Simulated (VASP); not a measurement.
Level of theory: r2SCAN meta-GGA, VASP's PBE PAW potentials (set 64) (plane waves; VASP 6.6.1).

Input for VASP

File KPOINTS:
```
Automatic mesh
0
Gamma
8 8 8
0 0 0
```

File POSCAR:
```
Cu3Au
1
    3.7758867278     0.0000000000     0.0000000000
    0.0000000000     3.7758867278     0.0000000000
    0.0000000000     0.0000000000     3.7758867278
Cu Au
3 1
Direct
  0.0000000000   0.5000000000   0.5000000000
  0.5000000000   0.0000000000   0.5000000000
  0.5000000000   0.5000000000   0.0000000000
  0.0000000000   0.0000000000   0.0000000000
```

### INCAR
```
ENCUT = 520   # plane-wave cut-off (eV)
LCHARG = .False.
SYSTEM = Cu3Au
LWAVE = .False.
EDIFF = 1E-7   # SCF stop (eV)
ISIF = 2   # forces and stress, cell fixed
ISMEAR = 1   # Methfessel-Paxton
LASPH = .True.   # aspherical one-centre terms
ALGO = Normal
LMAXMIX = 6   # l cut-off of mixed one-centre charges
NELM = 100
METAGGA = R2SCAN
LREAL = .False.   # projection in real space or not
SIGMA = 0.1
LMIXTAU = .True.
PREC = Accurate
```

POTCAR, in this order: Cu Au (PBE.64 set). Program: vasp_std.

The resulting files:

### OSZICAR
```
       N       E                     dE             d eps       ncg     rms          rms(c)
DAV:   1     0.287972933717E+03    0.28797E+03   -0.21330E+04  1884   0.279E+03
DAV:   2    -0.582546719981E+02   -0.34623E+03   -0.33676E+03  1822   0.452E+02
DAV:   3    -0.934547461985E+02   -0.35200E+02   -0.33513E+02  2310   0.183E+02
DAV:   4    -0.945965924954E+02   -0.11418E+01   -0.11347E+01  2582   0.361E+01
DAV:   5    -0.946073013177E+02   -0.10709E-01   -0.10705E-01  2564   0.328E+00    0.156E+01
DAV:   6    -0.849543722892E+02    0.96529E+01   -0.45074E+01  2064   0.145E+02    0.951E+00
DAV:   7    -0.832143305487E+02    0.17400E+01   -0.96068E+00  1962   0.944E+01    0.462E+00
DAV:   8    -0.832483894991E+02   -0.34059E-01   -0.50956E-01  2232   0.717E+00    0.324E+00
DAV:   9    -0.832234802570E+02    0.24909E-01   -0.24084E-01  2796   0.114E+01    0.155E+00
DAV:  10    -0.832337591430E+02   -0.10279E-01   -0.12926E-01  2844   0.860E+00    0.303E-01
DAV:  11    -0.832364788656E+02   -0.27197E-02   -0.14854E-02  2524   0.116E+00    0.318E-01
DAV:  12    -0.832361875058E+02    0.29136E-03   -0.63674E-03  2240   0.191E+00    0.825E-02
DAV:  13    -0.832361556430E+02    0.31863E-04   -0.54114E-04  2580   0.367E-01    0.180E-02
DAV:  14    -0.832361627058E+02   -0.70628E-05   -0.31689E-05  2502   0.609E-02    0.751E-03
DAV:  15    -0.832361890258E+02   -0.26320E-04   -0.34042E-05  2296   0.772E-02    0.169E-02
DAV:  16    -0.832361887382E+02    0.28751E-06   -0.70775E-06  2608   0.565E-02    0.691E-03
DAV:  17    -0.832361882191E+02    0.51915E-06   -0.10055E-06  1984   0.102E-02    0.318E-03
DAV:  18    -0.832361884528E+02   -0.23373E-06   -0.59735E-07  1850   0.895E-03    0.243E-03
DAV:  19    -0.832361884837E+02   -0.30896E-07   -0.41898E-08   972   0.408E-03
   1 F= -.83236188E+02 E0= -.83236149E+02  d E =-.118572E-03
```

File OUTCAR:
```
------------------------ aborting loop because EDIFF is reached ----------------------------------------
  FORCE on cell =-STRESS in cart. coord.  units (eV):
  Direction    XX          YY          ZZ          XY          YZ          ZX
  --------------------------------------------------------------------------------------
  Total       -1.4029244     -1.4029244     -1.4029244     -0.0000000     -0.0000000      0.0000000
  in kB      -41.7530290    -41.7530290    -41.7530290     -0.0000000     -0.0000000      0.0000000
  external PRESSURE =     -41.7530290 kB  Pullay stress =       0.0000000 kB
  volume of cell :       53.83
      direct lattice vectors                 reciprocal lattice vectors
     3.775886728  0.000000000  0.000000000     0.264838453  0.000000000  0.000000000
     0.000000000  3.775886728  0.000000000     0.000000000  0.264838453  0.000000000
     0.000000000  0.000000000  3.775886728     0.000000000  0.000000000  0.264838453
 POSITION                                       TOTAL-FORCE (eV/Angst)
 -----------------------------------------------------------------------------------
      0.00000      1.88794      1.88794         0.000000      0.000000      0.000000
      1.88794      0.00000      1.88794         0.000000      0.000000      0.000000
      1.88794      1.88794      0.00000         0.000000      0.000000      0.000000
      0.00000      0.00000      0.00000         0.000000      0.000000      0.000000
 -----------------------------------------------------------------------------------
    total drift:                                0.000000      0.000000      0.000000
  FREE ENERGIE OF THE ION-ELECTRON SYSTEM (eV)
  ---------------------------------------------------
  free  energy   TOTEN  =       -83.2361884837 eV

  energy  without entropy=      -83.2360699117  energy(sigma->0) =      -83.23614896
```
(Selected blocks of OUTCAR.)

The compound is Cu3Au in the L1_2 structure. This cell is one point of a volume scan, at 1.03 of the reference volume.
